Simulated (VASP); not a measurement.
# 1T-SnS2 monolayer under biaxial strain, part 2 of 7

Aim: strain 1T-SnS2 monolayer in both directions of its plane and follow energy, thickness and gap.

VASP 6.6.1, plane waves and PAW; the level of theory is named at each step.

So far, gap on the k-mesh (eV): step 2 (relaxing the monolayer) 1.64.

## 4. Vacuum level and density of states

Level of this step: PBE with D3(BJ); plane waves and PAW (Sn, S) (VASP).

A static run writes the electrostatic potential without exchange and correlation (LVHAR), which is flat in the vacuum and gives the level to count from. The dipole correction cancels the field that unlike faces would set up across the vacuum.

Input file INCAR:

```
SYSTEM = SnS2
PREC = Normal
ENCUT = 350
EDIFF = 1E-06
NELM = 120
ISMEAR = 0
SIGMA = 0.03
LREAL = .FALSE.
ALGO = Fast
GGA = PE
IVDW = 12
NBANDS = 14
LORBIT = 11
LWAVE = .FALSE.
LCHARG = .TRUE.
IDIPOL = 3
LDIPOL = .TRUE.
DIPOL = 0.5 0.5 0.5
LVHAR = .TRUE.
LVACPOTAV = .TRUE.
NEDOS = 1500
LELF = .TRUE.
```

Input file POSCAR:

```
SnS2
1.0
    3.6605172478      0.0000000000      0.0000000000
   -1.8302586239      3.1701009276      0.0000000000
    0.0000000000      0.0000000000     22.0000000000
Sn S
1 2
Direct
    0.0000000000      0.0000000000      0.5000000000
    0.3333333333      0.6666666667      0.4325208170
    0.6666666667      0.3333333333      0.5674791830
```

Input file KPOINTS:

```
Automatic mesh
0
Gamma
9 9 1
0 0 0
```

Input file KPOINTS_OPT:

```
Line mode
14
Line-mode
Reciprocal
  0.00000000   0.00000000   0.00000000 GAMMA
  0.50000000   0.00000000   0.00000000 M

  0.50000000   0.00000000   0.00000000 M
  0.33333333   0.33333333   0.00000000 K

  0.33333333   0.33333333   0.00000000 K
  0.00000000   0.00000000   0.00000000 GAMMA
```

The projector-augmented-wave data sets are Sn and S (PBE family, release 64).

Started as:

```
$ mpirun -np 4 vasp_std
```

The log of the run:

```text
[banner, memory and clock lines left out]
running    4 mpi-ranks, on    1 nodes
 distrk:  each k-point on    4 cores,    1 groups
 distr:  one band on    1 cores,    4 groups

 POSCAR found type information on POSCAR SnS
 POSCAR found :  2 types and       3 ions
 LDA part: xc-table for (Slater+PW92), standard interpolation
|                                                                             |
|           W    W    AA    RRRRR   N    N  II  N    N   GGGG   !!!           |
|           W    W   A  A   R    R  NN   N  II  NN   N  G    G  !!!           |
|           W    W  A    A  R    R  N N  N  II  N N  N  G       !!!           |
|           W WW W  AAAAAA  RRRRR   N  N N  II  N  N N  G  GGG   !            |
|           WW  WW  A    A  R   R   N   NN  II  N   NN  G    G                |
|           W    W  A    A  R    R  N    N  II  N    N   GGGG   !!!           |
|                                                                             |
|     The number of bands has been changed from the values supplied in        |
|     The orbitals not found in the WAVECAR file will be initialized with     |
|     random numbers, which is usually adequate. For correlated               |
|     calculations, however, you should redo the groundstate calculation.     |
|     I found NBANDS = 14. Now, NBANDS = 16.                                  |
|                                                                             |

 POSCAR, INCAR and KPOINTS ok, starting setup
 FFT: planning ... GRIDC
 FFT: planning ... GRID_SOFT
 FFT: planning ... GRID
 WAVECAR not read
 entering main loop
       N       E                     dE             d eps       ncg     rms          rms(c)
DAV:   1     0.988399645215E+02    0.98840E+02   -0.39289E+03   392   0.508E+02
DAV:   2    -0.116224888021E+01   -0.10000E+03   -0.91014E+02   616   0.121E+02
DAV:   3    -0.135232042823E+02   -0.12361E+02   -0.12175E+02   520   0.503E+01
DAV:   4    -0.138079640235E+02   -0.28476E+00   -0.28451E+00   448   0.972E+00
DAV:   5    -0.138151044799E+02   -0.71405E-02   -0.71399E-02   552   0.156E+00    0.827E+00
RMM:   6    -0.133054699075E+02    0.50963E+00   -0.60039E-01   450   0.317E+00    0.563E+00
RMM:   7    -0.132619454660E+02    0.43524E-01   -0.48518E-01   457   0.304E+00    0.127E+00
RMM:   8    -0.132379320871E+02    0.24013E-01   -0.67883E-02   454   0.137E+00    0.229E-01
RMM:   9    -0.132380785524E+02   -0.14647E-03   -0.66237E-03   496   0.553E-01    0.130E-01
RMM:  10    -0.132380996189E+02   -0.21067E-04   -0.12318E-03   527   0.221E-01    0.454E-02
RMM:  11    -0.132381941349E+02   -0.94516E-04   -0.25629E-04   508   0.975E-02    0.749E-02
RMM:  12    -0.132381880054E+02    0.61295E-05   -0.77639E-05   487   0.553E-02    0.121E-02
RMM:  13    -0.132382074093E+02   -0.19404E-04   -0.27091E-05   534   0.294E-02    0.706E-03
RMM:  14    -0.132382311992E+02   -0.23790E-04   -0.48720E-06   466   0.123E-02    0.210E-03
RMM:  15    -0.132382697550E+02   -0.38556E-04   -0.51256E-06   475   0.927E-03    0.678E-03
RMM:  16    -0.132382864915E+02   -0.16737E-04   -0.28991E-06   463   0.608E-03    0.640E-03
RMM:  17    -0.132382953073E+02   -0.88157E-05   -0.94020E-07   421   0.453E-03    0.145E-03
RMM:  18    -0.132382960219E+02   -0.71467E-06   -0.15679E-07   355   0.187E-03
|                                                                             |
|           W    W    AA    RRRRR   N    N  II  N    N   GGGG   !!!           |
|           W    W   A  A   R    R  NN   N  II  NN   N  G    G  !!!           |
|           W    W  A    A  R    R  N N  N  II  N N  N  G       !!!           |
|           W WW W  AAAAAA  RRRRR   N  N N  II  N  N N  G  GGG   !            |
|           WW  WW  A    A  R   R   N   NN  II  N   NN  G    G                |
|           W    W  A    A  R    R  N    N  II  N    N   GGGG   !!!           |
|                                                                             |
|     Did not find any points to average over, which means that no vacuum     |
|     field-free region was found. Please increase the size of  your cell     |
|     in the dimension of the dipole correction to obtain accurate            |
|     workfunction values.                                                    |
|                                                                             |

   1 F= -.13936180E+02 E0= -.13936180E+02  d E =-.101190E-12
 Start KPOINTS_OPT (optional k-point list driver)
k-point batch [1-12\42]
       N       E                     dE             ncg
DAV:   1    -0.435588165196E+03   -0.22325E+04      400
DAV:   2    -0.149060536448E+04   -0.10550E+04      600
DAV:   3    -0.162240381625E+04   -0.13180E+03      560
DAV:   4    -0.162526162120E+04   -0.28578E+01      416
DAV:   5    -0.162534366348E+04   -0.82042E-01      552
DAV:   6    -0.162534646053E+04   -0.27970E-02      496
DAV:   7    -0.162534651403E+04   -0.53504E-04      584
DAV:   8    -0.162534651511E+04   -0.10767E-05      424
DAV:   9    -0.162534651514E+04   -0.30674E-07      304
[...]
k-point batch [37-42\42]
       N       E                     dE             ncg
DAV:   1     0.177746804832E+04   -0.47471E+03      192
DAV:   2     0.128379515923E+04   -0.49367E+03      320
DAV:   3     0.121492336590E+04   -0.68872E+02      288
DAV:   4     0.121357383334E+04   -0.13495E+01      200
DAV:   5     0.121353188445E+04   -0.41949E-01      296
DAV:   6     0.121353030961E+04   -0.15748E-02      280
DAV:   7     0.121353027053E+04   -0.39084E-04      304
DAV:   8     0.121353027031E+04   -0.21979E-06      208
```

Wall time 15 s (4 MPI ranks of Intel Xeon Platinum 8559C (Emerald Rapids), shared host); peak memory 0.56 GiB.

Parts of OUTCAR (step 4):

```text
The static configuration has the point symmetry D_3d.

 Found     12 irreducible k-points:

   k-points           NKPTS =     12   k-points in BZ     NKDIM =     12   number of bands    NBANDS=     16

   NELECT =      16.0000    total number of electrons

 E-fermi :  -3.8970

 k-point     1 :       0.0000    0.0000    0.0000
  band No.  band energies     occupation
    ...
      4      -4.9166      2.00000
      5      -4.5004      2.00000
      6      -4.5004      2.00000
      7      -4.1281      2.00000
      8      -4.1281      2.00000
      9      -1.5736      0.00000
     10      -0.1589      0.00000
     11       1.4504      0.00000
     12       1.4504      0.00000
     13       2.3075      0.00000
    ...

 k-point     2 :       0.1111    0.0000    0.0000
  band No.  band energies     occupation
    ...
      4      -5.4207      2.00000
      5      -4.8603      2.00000
      6      -4.8508      2.00000
      7      -4.6349      2.00000
      8      -4.0416      2.00000
      9      -1.1476      0.00000
     10       0.4409      0.00000
     11       1.2986      0.00000
     12       1.7418      0.00000
     13       2.4641      0.00000
    ...

 Edisp (eV)   -0.69788

  Total      -0.01846    -0.01846    -0.01900     0.00000     0.00000     0.00000
  in kB      -0.11584    -0.11584    -0.11923     0.00000     0.00000     0.00000
  external pressure =       -0.12 kB  Pullay stress =        0.00 kB

 POSITION                                       TOTAL-FORCE (eV/Angst)
 -----------------------------------------------------------------------------------
      0.00000      0.00000     11.00000        -0.000000      0.000000      0.000000
     -0.00000      2.11340      9.51546         0.000000      0.000000      0.003951
      1.83026      1.05670     12.48454         0.000000     -0.000000     -0.003951
 -----------------------------------------------------------------------------------
    total drift:                                0.000000      0.000000      0.000000

  FREE ENERGIE OF THE ION-ELECTRON SYSTEM (eV)
  ---------------------------------------------------
  free  energy   TOTEN  =       -13.9361802695 eV

  energy  without entropy=      -13.9361802695  energy(sigma->0) =      -13.93618027

 vacuum level on the upper side and lower side of the slab         2.717         2.717

[... 9 parts as in an earlier step ...]

[... 5 further parts left out ...]
```

This step gave:

| Property | Result |
| --- | --- |
| electronic cycles | 18 |
| Fermi energy | -3.897 eV |
| least gap on mesh and path | 1.577 eV |
| least direct gap on mesh and path | 1.843 eV |
| vacuum levels | 2.717, 2.717 eV |
| ionisation potentials of the upper and lower face | 6.755, 6.755 eV |
| electron affinities of the upper and lower face | 5.178, 5.178 eV |

Electronic bands along the path, in eV, zero at the valence-band top; v1 is the highest filled band, c1 the lowest empty one:

```
          point     v4     v3     v2     v1    c1    c2    c3    c4
              Γ  -0.46  -0.46  -0.09  -0.09  2.46  3.88  5.49  5.49
0.46 of the way  -1.58  -1.45  -0.66  -0.05  2.72  4.91  6.14  6.37
              M  -2.20  -2.04  -0.53  -0.27  1.58  4.80  6.32  6.35
0.54 of the way  -3.10  -2.39  -0.76  -0.49  2.39  5.89  6.16  6.75
              K  -3.55  -3.13  -0.67  -0.67  2.66  6.13  6.13  7.58
0.46 of the way  -2.76  -1.42  -0.90  -0.33  2.87  5.63  6.07  6.45
              Γ  -0.46  -0.46  -0.09  -0.09  2.46  3.88  5.49  5.49
```

Of the projections kept (Sn, S), the largest for each band there; the rest of the weight can lie on other orbitals:

```
point      v4      v3      v2      v1       c1       c2       c3       c4
    Γ  S 0.76  S 0.76  S 0.85  S 0.85   S 0.54  Sn 0.74  Sn 0.87  Sn 0.87
    M  S 0.59  S 0.70  S 0.88  S 0.87  Sn 0.55  Sn 0.61  Sn 0.82  Sn 0.69
    K  S 0.59  S 0.54  S 0.89  S 0.89   S 0.57  Sn 0.55  Sn 0.55  Sn 0.66
    Γ  S 0.76  S 0.76  S 0.85  S 0.85   S 0.54  Sn 0.74  Sn 0.87  Sn 0.87
```

Zero at the Fermi level. Planar average of the electrostatic potential against height:

```
height (Å)  planar average of the electrostatic potential (eV)
         0                                                6.61
         1                                                6.61
         2                                                6.61
         3                                                6.61
         4                                                6.61
         5                                                6.61
         6                                                6.61
         7                                                6.60
         8                                                6.26
         9                                               -1.60
        10                                               -6.57
        11                                               -8.57
        12                                               -6.57
        13                                               -1.60
        14                                                6.26
        15                                                6.60
        16                                                6.61
        17                                                6.61
        18                                                6.61
        19                                                6.61
        20                                                6.61
        21                                                6.61
```

Density of states in the PAW spheres, an atom over height of the layer and energy from the Fermi level.

Ten even steps from '_' (0.00 states/eV) to '@' (1.39 states/eV), each cell a mean:
```
______
..__..
##::##
@@--@@
::__::
::::::
::::::
------
--==--
..::..
..::..
..::..
..::..
______
__..__
__::__
__::__
__::__
__==__
__==__
______
______
```
Columns: height of the layer (Å) from 9.5 to 12.5; rows upwards: energy from the Fermi level (eV) from -7.9 to 0.5.

ELF in the ca plane at fractional y = 0.000, with atoms of Sn within 0.2 Å of it. It is the smooth field of the valence electrons, not physical close to the nuclei.

Values, 6 rows by 16 columns, each cell a mean:
```
0.00 0.00 0.00 0.00 0.00 0.00 0.04 0.29 0.72 0.69 0.21 0.03 0.00 0.00 0.00 0.00
0.00 0.00 0.00 0.00 0.00 0.05 0.31 0.54 0.58 0.58 0.52 0.26 0.04 0.00 0.00 0.00
0.00 0.00 0.00 0.00 0.04 0.16 0.63 0.73 0.34 0.42 0.74 0.56 0.11 0.02 0.00 0.00
0.00 0.00 0.00 0.00 0.01 0.13 0.56 0.70 0.40 0.46 0.70 0.50 0.09 0.03 0.00 0.00
0.00 0.00 0.00 0.00 0.01 0.03 0.18 0.43 0.66 0.64 0.39 0.14 0.02 0.00 0.00 0.00
0.00 0.00 0.00 0.00 0.00 0.00 0.02 0.26 0.72 0.69 0.19 0.01 0.00 0.00 0.00 0.00
```
Columns run along c (16.0 Å, from fractional 0.10 to 0.83 of the cell), rows up along a (3.7 Å). Atoms in or near the plane, at fractional coordinates: Sn at (0.50, 0.00).

Valence density in the ca plane at fractional y = 0.000, with atoms of Sn within 0.2 Å of it. It is the smooth field of the valence electrons, not physical close to the nuclei.

Ten even steps from '0' (-0.10 e/Å³) to '9' (0.37 e/Å³), each cell a mean:
```
22222222222222222223455313654322222222222222
22222222222222222233467556764332222222222222
22222222222222222235677666776532222222222222
22222222222222222357887556788753222222222222
22222222222222222358997545799853222222222222
22222222222222222358987555789753222222222222
22222222222222222346777666777643222222222222
22222222222222222234567666765432222222222222
22222222222222222223466434664322222222222222
22222222222222222223455202554322222222222222
```
Columns run along c (16.0 Å, from fractional 0.10 to 0.83 of the cell), rows up along a (3.7 Å). Atoms in or near the plane, at fractional coordinates: Sn at (0.50, 0.00).

The map of layer states is cut here 0.5 eV above the Fermi level, so it leaves out the states above that.

The vacuum level lies 6.76 eV above the highest filled level at the upper face; both faces agree, as the slab has next to no dipole.

The program found no field-free point at its default tolerance, but its printed level agrees with the flat part of the planar average.

[end of part 2 of 7]

[Lines on the potential files, build, host, timing and source positions are cut from VASP's logs without a mark.]

[Logs are printed without paths, hosts, clocks, repeated set-up lines and the standing remarks that a program may print on its own settings, such as how far it seeks lower states.]

[Hosts, paths, dates, database ids (printed as entryN), source tags and the programs' standing remarks are cut or masked in the printed files.]

[Runs that stopped without an error message from VASP are left out.]

[In band tables of VASP the shares of atoms and orbitals are scaled to a sum of 1 inside the atoms' spheres.]
